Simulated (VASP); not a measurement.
# TiCl2 (Fm-3m) in VASP: further runs, part 3 of 3

VASP 6.6.1. Earlier steps stand in the parts before.

### Step 4. Single point, r2SCAN+U, collinear spin

POSCAR reads:

```
TiCl2
1.0
    0.0000000000      3.1345682126      3.1345682126
    3.1345682126      0.0000000000      3.1345682126
    6.2691364252      6.2691364252      0.0000000000
Ti Cl
2 4
Direct
    1.0000000000      0.0000000000      0.0000000000
    1.0000000000      0.0000000000      0.5000000000
    0.2500000000      0.2500000000      0.1250000000
    0.7500000000      0.7500000000      0.3750000000
    0.2500000000      0.2500000000      0.6250000000
    0.7500000000      0.7500000000      0.8750000000
```

INCAR.step1 reads:

```
SYSTEM = TiCl2
  PREC = Accurate
  ENCUT = 520
  ISMEAR = 0
  SIGMA = 0.05
  LREAL = .FALSE.
  LASPH = .TRUE.
  NELM = 150
  ISPIN = 2
  MAGMOM = 1 -1 0 0 0 0
  LMAXMIX = 4
  LDAU = .TRUE.
  LDAUTYPE = 2
  LDAUL = 2 -1
  LDAUU = 2 0
  LDAUJ = 0 0
  NBANDS = 39
  GGA = PE
  ALGO = Normal
  EDIFF = 1E-4
  LWAVE = .TRUE.
  LCHARG = .FALSE.
```

INCAR.step2 reads:

```
SYSTEM = TiCl2
  PREC = Accurate
  ENCUT = 520
  EDIFF = 1E-6
  ISMEAR = 0
  SIGMA = 0.05
  LREAL = .FALSE.
  LASPH = .TRUE.
  NELM = 150
  ALGO = Normal
  ISIF = 2
  LWAVE = .FALSE.
  LCHARG = .FALSE.
  ISPIN = 2
  MAGMOM = 1 -1 0 0 0 0
  LORBIT = 11
  LMAXMIX = 4
  LDAU = .TRUE.
  LDAUTYPE = 2
  LDAUL = 2 -1
  LDAUU = 2 0
  LDAUJ = 0 0
  LDAUPRINT = 1
  METAGGA = R2SCAN
  LMIXTAU = .TRUE.
  NBANDS = 39
  ISTART = 1
```

KPOINTS reads:

```
regular mesh
0
G
  8 8 4
  0 0 0
```

Potentials or basis: VASP PAW PBE potentials, release 64 (Ti_sv, Cl).

Command:

```
$ cat potpaw_PBE.64/Ti_sv/POTCAR potpaw_PBE.64/Cl/POTCAR > POTCAR
$ cp INCAR.step1 INCAR
$ mpirun -np 1 vasp_std > vasp.out
$ cp INCAR.step2 INCAR
$ mpirun -np 1 vasp_std > vasp.out
```

OUTCAR:

```text
SYSTEM = TiCl2
   PREC = Accurate
   ENCUT = 520
   EDIFF = 1E-6
   ISMEAR = 0
   LREAL = .FALSE.
   LASPH = .TRUE.
   NELM = 150
   ISIF = 2
   ISPIN = 2
   LORBIT = 11
   METAGGA = R2SCAN
   ISTART = 1

 ion  position               nearest neighbor table
   1  0.000  0.000  0.000-   3 2.71   6 2.71   6 2.71   4 2.71   5 2.71   6 2.71   3 2.71   3 2.71

   2  0.000  0.000  0.500-   4 2.71   5 2.71   3 2.71   4 2.71   4 2.71   6 2.71   5 2.71   5 2.71

   3  0.250  0.250  0.125-   1 2.71   1 2.71   1 2.71   2 2.71
   4  0.750  0.750  0.375-   2 2.71   1 2.71   2 2.71   2 2.71
   5  0.250  0.250  0.625-   2 2.71   2 2.71   1 2.71   2 2.71
   6  0.750  0.750  0.875-   1 2.71   2 2.71   1 2.71   1 2.71

  LATTYP: Found a trigonal (rhomboedric) cell.
 ALAT       =     7.6780926848
 COS(alpha) =     0.8333333333

  Lattice vectors:

 A1 = (   6.2691364252,   3.1345682126,  -3.1345682126)
 A2 = (   3.1345682126,   3.1345682126,  -6.2691364252)
 A3 = (   3.1345682126,   6.2691364252,  -3.1345682126)

Analysis of symmetry for initial positions (statically):
=====================================================================
 Subroutine PRICEL returns following result:

  LATTYP: Found a face centered cubic cell.
 ALAT       =     6.2691364252
[... 12 lines left out ...]
 Subroutine GETGRP returns: Found 12 space group operations
 (whereof 12 operations were pure point group operations)
 out of a pool of 12 trial point group operations.

The static configuration has the point symmetry D_3d.

Analysis of symmetry for dynamics (positions and initial velocities):
=====================================================================
 Subroutine PRICEL returns following result:

  LATTYP: Found a face centered cubic cell.
 ALAT       =     6.2691364252
[... 12 lines left out ...]
 Subroutine GETGRP returns: Found 12 space group operations
[... 262 lines left out ...]
  ---------------------------------------------------
  free energy    TOTEN  =       -58.52060190 eV

  energy without entropy =      -58.52060190  energy(sigma->0) =      -58.52060190

 E-fermi :   5.1001     XC(G=0): -10.1718

 val. band max:        4.7760753554   @ k =  -0.2500   0.2500   0.0000
 cond. band min:       7.9900805651   @ k =   0.5000   0.0000   0.0000
 fundamental gap:      3.2140052096
 Fermi energy:         5.1000580971

 spin component 1

 k-point     1 :       0.0000    0.0000    0.0000
  band No.  band energies     occupation
      1     -54.2044      1.00000
      2     -52.3418      1.00000
      3     -29.5469      1.00000
      4     -29.5366      1.00000
      5     -29.5363      1.00000
      6     -27.6143      1.00000
[... 1961 lines left out ...]
     37      11.6304      0.00000
     38      11.7375      0.00000

 [... further k-points ...]

 [bands above 38 left out]

------------------------ aborting loop because EDIFF is reached ----------------------------------------

  FORCE on cell =-STRESS in cart. coord.  units (eV):
  Direction    XX          YY          ZZ          XY          YZ          ZX
  --------------------------------------------------------------------------------------
  -------------------------------------------------------------------------------------
  Total        1.6524968      1.6524968      1.6524968      0.0366669     -0.0366669     -0.0366669
  in kB       21.4910705     21.4910705     21.4910705      0.4768612     -0.4768612     -0.4768612
  external PRESSURE =      21.4910705 kB  Pullay stress =       0.0000000 kB

 VOLUME and BASIS-vectors are now :
 -----------------------------------------------------------------------------
  energy-cutoff  :      520.00
  volume of cell :      123.20
      direct lattice vectors                 reciprocal lattice vectors
     0.000000000  3.134568213  3.134568213    -0.159511603  0.159511603  0.159511603
     3.134568213  0.000000000  3.134568213     0.159511603 -0.159511603  0.159511603
     6.269136425  6.269136425  0.000000000     0.079755801  0.079755801 -0.079755801

 POSITION                                       TOTAL-FORCE (eV/Angst)
 -----------------------------------------------------------------------------------
      0.00000      0.00000      0.00000        -0.000000     -0.000000     -0.000000
      3.13457      3.13457      0.00000        -0.000000     -0.000000     -0.000000
      1.56728      1.56728      1.56728        -0.008392     -0.008392      0.008392
      4.70185      4.70185      4.70185         0.008392      0.008392     -0.008392
      4.70185      4.70185      1.56728        -0.008392     -0.008392      0.008392
      7.83642      7.83642      4.70185         0.008392      0.008392     -0.008392
 -----------------------------------------------------------------------------------
    total drift:                               -0.000000      0.000000      0.000000

  FREE ENERGIE OF THE ION-ELECTRON SYSTEM (eV)
  ---------------------------------------------------
  free  energy   TOTEN  =       -58.5206019034 eV

  energy  without entropy=      -58.5206019034  energy(sigma->0) =      -58.52060190

 total charge

# of ion       s       p       d       tot
------------------------------------------
    1        2.080   6.021   1.940  10.041
    2        2.080   6.021   1.940  10.041
    3        1.606   3.617   0.000   5.223
    4        1.606   3.617   0.000   5.223
    5        1.606   3.617   0.000   5.223
    6        1.606   3.617   0.000   5.223
--------------------------------------------------
tot         10.585  26.509   3.880  40.974

 magnetization (x)

# of ion       s       p       d       tot
------------------------------------------
    1        0.013   0.008   1.673   1.695
    2       -0.013  -0.008  -1.673  -1.695
    3       -0.000  -0.009   0.000  -0.010
    4        0.000   0.009   0.000   0.010
    5        0.000   0.009   0.000   0.010
    6       -0.000  -0.009   0.000  -0.010
--------------------------------------------------
tot          0.000   0.000   0.000   0.000
```

OUTCAR.step1:

```text
SYSTEM = TiCl2
   PREC = Accurate
   ENCUT = 520
   ISMEAR = 0
   LREAL = .FALSE.
   LASPH = .TRUE.
[... 2278 lines left out ...]
      4.70185      4.70185      4.70185         0.010155      0.010155     -0.010155
      4.70185      4.70185      1.56728        -0.010155     -0.010155      0.010155
      7.83642      7.83642      4.70185         0.010155      0.010155     -0.010155
 -----------------------------------------------------------------------------------
    total drift:                               -0.000000      0.000000      0.000000

  FREE ENERGIE OF THE ION-ELECTRON SYSTEM (eV)
  ---------------------------------------------------
  free  energy   TOTEN  =       -28.6788199839 eV

  energy  without entropy=      -28.6788199839  energy(sigma->0) =      -28.67881998
```

Wall time 38 min (1 thread of Oxide Virtual Turin-like, shared host); peak memory 0.51 GiB.

Results:

```yaml
Free_energy: -58.5206 eV
Pressure: 2.1 GPa
Band_gap_on_the_k_mesh: 3.21 eV
Net_moment: 0.00 μB per cell
Site_moments: Ti +1.70, -1.70; Cl -0.01, +0.01 (each value once) μB
Valence_electrons_inside_the_program's_atomic_spheres: Ti 10.04; Cl 5.22
```

Levels at points of the mesh, in eV from the valence-band top:
Spin up:
| k point | band 24 | band 25 | band 26 | band 27 | band 28 | band 29 |
| --- | --- | --- | --- | --- | --- | --- |
| (0.00, 0.00, 0.00) | -2.62 | -0.24 | -0.24 | 3.50 | 3.68 | 3.68 |
| (0.50, 0.00, 0.00) | -1.80 | -0.16 | -0.06 | 3.21 | 3.33 | 3.62 |
| (0.00, 0.00, 0.50) | -3.20 | -0.13 | -0.13 | 3.41 | 4.04 | 4.04 |
| (0.50, 0.00, 0.50) | -2.63 | -0.08 | -0.08 | 3.26 | 3.57 | 3.69 |
Spin down:
```tsv
k point	band 23	band 24	band 25	band 26	band 27	band 28	band 29	band 30
(0.00, 0.00, 0.00)	-2.62	-2.62	-0.24	-0.24	3.50	3.68	3.68	4.09
(0.50, 0.00, 0.00)	-2.54	-1.80	-0.16	-0.06	3.21	3.33	3.62	3.64
(0.00, 0.00, 0.50)	-3.20	-3.20	-0.13	-0.13	3.41	4.04	4.04	4.04
(0.50, 0.00, 0.50)	-2.66	-2.63	-0.08	-0.08	3.26	3.57	3.69	3.71
```

Eigenvalues of the final occupation matrices:
| site | spin | trace | eigenvalues |
| --- | --- | --- | --- |
| site 1 d | 1 | 1.82 | 0.05 0.05 0.05 0.83 0.83 |
| site 1 d | 2 | 0.14 | 0.01 0.01 0.04 0.04 0.04 |
| site 2 d | 1 | 0.14 | 0.01 0.01 0.04 0.04 0.04 |
| site 2 d | 2 | 1.82 | 0.05 0.05 0.05 0.83 0.83 |

Caveat: the PAW data sets were made with another functional, which shifts forces and pressure a little. A k mesh can miss the band edges.

### Step 5. The runs side by side

| U | cell | k mesh | gap on the mesh (eV) | pressure (GPa) | moment (μB) |
| --- | --- | --- | --- | --- | --- |
| Ti d U = 2.0 eV | a = 4.433 Å, angles 60.0°, 3 atoms, atomic positions A | 8 × 8 × 8 | 3.06 | 2.1 | 2.00 |
| Ti d U = 4.0 eV | a = 4.433 Å, angles 60.0°, 3 atoms, atomic positions A | 8 × 8 × 8 | 3.98 | 3.9 | 2.00 |
| Ti d U = 2.0 eV | a = 4.433, b = 4.433, c = 8.866 Å, angles 60.0°, 6 atoms, atomic positions B | 8 × 8 × 4 | 3.21 | 2.1 | 0.00 |

Alike in all rows: task single point; level r2SCAN+U; potentials or basis VASP PAW PBE potentials, release 64 (Ti_sv, Cl); spin collinear; cutoff (eV) 520; smearing gaussian 0.05 eV.

Caveats: the PAW data sets were made with another functional, which shifts forces and pressure a little; the cell stands under pressure (at least some runs).

Total energies depend on the potentials used, so only differences within one code and one set of settings carry meaning.
